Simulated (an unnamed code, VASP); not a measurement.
# Cross-check of H23C11 (amorphous polyisobutylene at 460 K) between VASP and the unnamed code, part 2 of 2

Wanted: the spread between two codes on one cell, functional and k mesh. Of the first pair: The structure shown is the start of the unnamed-code relaxation below; VASP solves that cell, so the two are compared at the walk's first step.

VASP 6.6.1 and the unnamed code.

So far. Step 3 (VASP: single point, LDA, start cell, pair 1): The run ends at a pressure of 7.91 GPa, with forces up to 0.82 eV/Å.

## 4. Comparison

Known differences besides the potentials themselves: the two LDA forms differ slightly; fixed occupations in the unnamed code, narrow Gaussian smearing in VASP; the cutoff is 420 eV in the unnamed code and 520 eV in VASP (PREC = Accurate, projectors in real space); VASP's log shows a relativistic correction to its local exchange, the unnamed code's none. Total energies have different zeros and are not compared.

Forces on 10 of the 136 atoms, those with the largest forces and the largest differences (eV/Å; atoms numbered as in POSCAR):

| atom | unnamed code x, y, z | VASP x, y, z |
| --- | --- | --- |
| H56 | -0.630, -0.350, 0.033 | -0.676, -0.375, 0.034 |
| H70 | 0.511, -0.002, 0.561 | 0.543, -0.002, 0.596 |
| H81 | -0.118, 0.700, -0.142 | -0.126, 0.750, -0.152 |
| H94 | 0.383, 0.337, -0.556 | 0.409, 0.359, -0.593 |
| H96 | 0.338, 0.366, -0.575 | 0.357, 0.387, -0.609 |
| H100 | 0.371, 0.134, 0.654 | 0.395, 0.142, 0.694 |
| H102 | 0.524, 0.091, -0.521 | 0.563, 0.096, -0.558 |
| H109 | 0.589, 0.128, -0.459 | 0.627, 0.135, -0.488 |
| H113 | 0.308, 0.294, -0.626 | 0.328, 0.313, -0.666 |
| H122 | 0.118, 0.193, 0.733 | 0.126, 0.205, 0.779 |

The forces differ by 23 meV/Å r.m.s., which is 6.2 % of the r.m.s. force of 0.377 eV/Å (both taken over all components).

## 5. The unnamed code: relaxation, LDA

This run makes the geometry at which the two programs are then compared.

The structure compared here is the end of the unnamed-code relaxation.

This is the run of step 2 again, met here at its other cell.

## 6. VASP: single point, LDA, relaxed atoms in a fixed cell, pair 2

The same cell, functional (in two slightly different forms) and mesh now go to VASP, with its own data sets.

INCAR reads:

```
SYSTEM = H23C11
PREC = Accurate
ENCUT = 600
EDIFF = 1E-06
NELM = 120
ISMEAR = 0
SIGMA = 0.01
LREAL = Auto
ALGO = Normal
GGA = CA
NBANDS = 229
LORBIT = 11
LWAVE = .FALSE.
LCHARG = .FALSE.
ISIF = 2
LASPH = .TRUE.
GGA_COMPAT = .FALSE.
EFERMI = MIDGAP
```

POSCAR reads:

```
H23C11
1.0
   10.0260200000     -0.2837300000     -0.2956900000
   -0.2837300000     10.0931900000      0.0683600000
   -0.2956900000      0.0683600000     10.0237800000
C H
44 92
Direct
    0.7770900000      0.6598500000      0.9651200000
    0.9113500000      0.7349200000      0.9704900000
    0.9884900000      0.7358800000      0.1065900000
    0.9002600000      0.7910000000      0.2081700000
    0.1112300000      0.8289800000      0.0998300000
    0.0223600000      0.5981100000      0.1585100000
    0.1225800000      0.5110600000      0.0981400000
    0.0917400000      0.4882000000      0.9499700000
    0.2660400000      0.5686100000      0.1129500000
    0.1253600000      0.3793600000      0.1775900000
    0.0002400000      0.2898400000      0.2033200000
    0.9119900000      0.2714200000      0.0761900000
    0.0518900000      0.1547100000      0.2408600000
    0.9327700000      0.3411400000      0.3255900000
    0.7858200000      0.3090500000      0.3505500000
    0.6931900000      0.3724700000      0.2455400000
    0.7503500000      0.1611100000      0.3533500000
    0.7513800000      0.3728600000      0.4816500000
    0.8359700000      0.3685600000      0.6133700000
    0.9607700000      0.4617900000      0.6146200000
    0.8741900000      0.2307000000      0.6542700000
    0.7482900000      0.4153100000      0.7197200000
    0.6181500000      0.9477000000      0.9821100000
    0.5957200000      0.0938000000      0.9721300000
    0.4500400000      0.1316500000      0.9586400000
    0.4512000000      0.2813400000      0.9667400000
    0.3802200000      0.0723500000      0.0779000000
    0.3907600000      0.0759900000      0.8251000000
    0.2586400000      0.1179500000      0.7590200000
    0.1483300000      0.1029000000      0.8561000000
[... 100 atom lines left out ...]
    0.8046900000      0.7265800000      0.6490400000
    0.7775800000      0.6582400000      0.4856700000
    0.8507100000      0.8218000000      0.5060800000
    0.6694900000      0.9187800000      0.7139400000
    0.5642700000      0.9966900000      0.5906300000
    0.7383200000      0.9945900000      0.5704100000
```

KPOINTS reads:

```
Automatic mesh
0
Gamma
1 1 1
0 0 0
```

The projector-augmented-wave data sets are C and H (LDA family, release 64).

Started as:

```bash
> export OMP_NUM_THREADS=4
> mpirun -np 1 vasp_gam
```

Numbers of over 12 decimals in the logs are rounded to 6 here.

The program printed:

```text
[... set-up lines as in an earlier step ...]
 entering main loop
       N       E                     dE             d eps       ncg     rms          rms(c)
DAV:   1     0.155587875085E+04    0.15559E+04   -0.14718E+05   458   0.122E+03
DAV:   2    -0.670426708811E+03   -0.22263E+04   -0.20804E+04   567   0.262E+02
DAV:   3    -0.862252328696E+03   -0.19183E+03   -0.19002E+03   588   0.759E+01
DAV:   4    -0.867060343122E+03   -0.48080E+01   -0.47952E+01   580   0.136E+01
[...]
DAV:  16    -0.783397450488E+03   -0.51533E-05   -0.17221E-05   556   0.129E-02    0.842E-03
DAV:  17    -0.783397450925E+03   -0.43717E-06   -0.12353E-05   604   0.907E-03    0.401E-03
DAV:  18    -0.783397451240E+03   -0.31552E-06   -0.28225E-06   476   0.401E-03
   1 F= -.78339745E+03 E0= -.78339745E+03  d E =0.000000E+00
```

Parts of OUTCAR (step 6):

```text
  FREE ENERGIE OF THE ION-ELECTRON SYSTEM (eV)
  ---------------------------------------------------
  free  energy   TOTEN  =      -783.3974512404 eV

  energy  without entropy=     -783.3974512404  energy(sigma->0) =     -783.39745124
```

The run ends at a pressure of 0.72 GPa, with forces up to 0.056 eV/Å.

## 7. Side by side

What differs besides the data sets and the points named for the pairs above, as far as they apply: the cutoff is 420 eV in the unnamed code and 600 eV in VASP (PREC = Accurate, projectors in real space). Total energies have different zeros and are not compared.

Compared:

| quantity | unnamed code | VASP | difference |
| --- | --- | --- | --- |
| pressure (GPa) | 0.57 | 0.72 | -0.15 |
| gap on the k mesh (eV) | 5.170 | 5.169 | +0.001 |

Forces on 9 of the 136 atoms, those with the largest forces and the largest differences (eV/Å; atoms numbered as in POSCAR):

| atom | unnamed code x, y, z | VASP x, y, z |
| --- | --- | --- |
| H55 | 0.001, 0.005, -0.002 | -0.011, 0.049, -0.007 |
| H65 | 0.002, -0.005, -0.001 | 0.033, -0.032, -0.023 |
| H68 | 0.001, -0.006, -0.004 | 0.027, -0.021, -0.040 |
| H72 | -0.001, -0.004, 0.010 | 0.025, -0.020, 0.046 |
| H87 | 0.005, -0.008, 0.002 | 0.024, -0.008, 0.044 |
| H107 | -0.006, 0.002, -0.005 | -0.041, 0.012, -0.027 |
| H118 | -0.002, -0.001, -0.004 | 0.023, 0.012, 0.034 |
| H119 | 0.001, 0.000, -0.005 | 0.020, 0.028, -0.039 |
| H126 | 0.001, 0.001, -0.002 | 0.012, 0.000, 0.045 |

The forces differ by 22 meV/Å r.m.s., where the r.m.s. force is 0.003 eV/Å in the unnamed code and 0.022 eV/Å in VASP: the atoms lie near their places of rest in the unnamed code, so a percentage would say little (all taken over all components). A gap on the mesh is an upper bound, since the band edges may lie between its points.

## 8. Summary of results

```
r.m.s. force difference (single point, LDA, start cell, pair 1)                    : 6.2 % of the r.m.s. force
r.m.s. force difference (single point, LDA, relaxed atoms in a fixed cell, pair 2) : 22 meV/Å
```

What this shows: The r.m.s. force difference is 6.2 % of the r.m.s. force (single point, LDA, start cell, pair 1), beyond the 3 % picked in this series as the mark of a large difference. What causes the difference of the single point, LDA, start cell, pair 1 pair stays open here. What causes the difference of the single point, LDA, relaxed atoms in a fixed cell, pair 2 pair stays open here. Such differences can come from data sets, numerical settings and the points named under the comparisons, not from the functional's error against experiment.

[Lines on the potential files, build, host, timing and source positions are cut from VASP's logs without a mark.]

[Logs are printed without paths, hosts, clocks, repeated set-up lines and the standing remarks that a program may print on its own settings, such as how far it seeks lower states.]

[Hosts, paths, dates, database ids (printed as entryN), source tags and the programs' standing remarks are cut or masked in the printed files.]

[VASP runs that did not converge can be left out without a line of their own.]
